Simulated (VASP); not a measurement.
Energy against volume of K$_{2}$S (antifluorite). Method: rev-vdW-DF2, VASP's PBE PAW potentials (set 64) (plane waves; VASP). Numerical set-up: 520 eV cut-off, 5×5×5 Γ-centred mesh, Gaussian smearing of 0.050 eV, potentials K_sv S.

```csv
V (Å³/atom),E (eV/atom)
31.361,-1.42709
32.362,-1.43418
33.363,-1.43681
34.364,-1.43563
```

Fit these four points and predict the energy of the run at 35.365 Å³/atom.

A cubic in V^(−2/3), the third-order Birch-Murnaghan form, passes through the four points with V0 = 33.53 Å³/atom and B0 = 20 GPa, and gives -1.4312 eV/atom there. The run gave -1.4312 eV/atom, -0.0 meV/atom from the fit; all five points give B0 = 20 GPa.

The compound is K2S in the antifluorite structure. It was relaxed first.
